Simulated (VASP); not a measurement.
A VASP calculation is set up with these files.

### INCAR
```
SYSTEM = PtTe2
PREC = Accurate
ENCUT = 400
EDIFF = 1E-6
NELM = 100
ALGO = Normal
LREAL = .FALSE.
LASPH = .TRUE.
ISMEAR = 1
SIGMA = 0.1
GGA = PE
LMAXMIX = 6
LWAVE = .FALSE.
LCHARG = .FALSE.
ISIF = 2
LEPSILON = .TRUE.
```

**KPOINTS**
```
Automatic mesh
0
Gamma
7 7 5
0 0 0
```

POSCAR:
```
PtTe2
1
    2.0553000000    -3.5598840000     0.0000000000
    2.0553000000     3.5598840000     0.0000000000
    0.0000000000     0.0000000000     5.3244000000
Te Pt
2 1
Direct
  0.3333330000   0.6666670000   0.2540000000
  0.6666670000   0.3333330000   0.7460000000
  0.0000000000   0.0000000000   0.0000000000
```

POTCAR, in this order: Te Pt (PBE.64 set). Program: vasp_std.

Output of the run:

### OUTCAR
```


 HEAD OF MICROSCOPIC STATIC DIELECTRIC TENSOR (INDEPENDENT PARTICLE, excluding Hartree and local field effects)
 ------------------------------------------------------
         263.561320     0.000000    -0.000000
          -0.000000   263.561317     0.000000
          -0.000000     0.000000   246.257243
 ------------------------------------------------------

 MACROSCOPIC STATIC DIELECTRIC TENSOR (including local field effects in DFT)
 ------------------------------------------------------
         262.587268     0.000000     0.000000
           0.000000   262.587264     0.000000
           0.000000    -0.000000   230.896041
 ------------------------------------------------------

 PIEZOELECTRIC TENSOR (including local field effects)  for field in x, y, z        (e  Angst)
          XX          YY          ZZ          XY          YZ          ZX
  --------------------------------------------------------------------------------
  x     0.00000     0.00000     0.00000     0.00000     0.00000     0.00000
  y     0.00000     0.00000     0.00000     0.00000     0.00000     0.00000
  z     0.00000     0.00000     0.00000     0.00000     0.00000     0.00000

 PIEZOELECTRIC TENSOR (including local field effects)  for field in x, y, z        (C/m^2)
          XX          YY          ZZ          XY          YZ          ZX
  --------------------------------------------------------------------------------
  x     0.00000     0.00000     0.00000     0.00000     0.00000     0.00000
  y     0.00000     0.00000     0.00000     0.00000     0.00000     0.00000
  z     0.00000     0.00000     0.00000     0.00000     0.00000     0.00000

 BORN EFFECTIVE CHARGES (including local field effects) (in |e|, cummulative output)
 ---------------------------------------------------------------------------------
 ion    1
    1     1.04835     0.00000     0.00000
    2     0.00000     1.04835     0.00000
    3     0.00000     0.00000    -0.91580
 ion    2
    1     1.04835     0.00000     0.00000
    2     0.00000     1.04835     0.00000
    3     0.00000     0.00000    -0.91580
 ion    3
    1    -2.09670     0.00000     0.00000
    2     0.00000    -2.09670    -0.00000
    3    -0.00000     0.00000     1.83160
```
(Selected blocks of OUTCAR.)

### Question
The run ends quietly. Is anything wrong with it?

### Answer
The cause: LEPSILON was set for a metal. The run ends without an error. Against the sound run, the energy per atom (σ→0) is nearly the same; the pressure hardly moves. To mend it, drop LEPSILON, since a metal has no finite static dielectric tensor or Born charges. The plain static run on this cell (PBE GGA, plane waves, VASP's PBE PAW potentials (set 64)) converges, and its OSZICAR ends with
```
   1 F= -.13564918E+02 E0= -.13564356E+02  d E =-.168548E-02
```

The compound is PtTe2 in the 1T layered structure. The cell was not relaxed at this level.
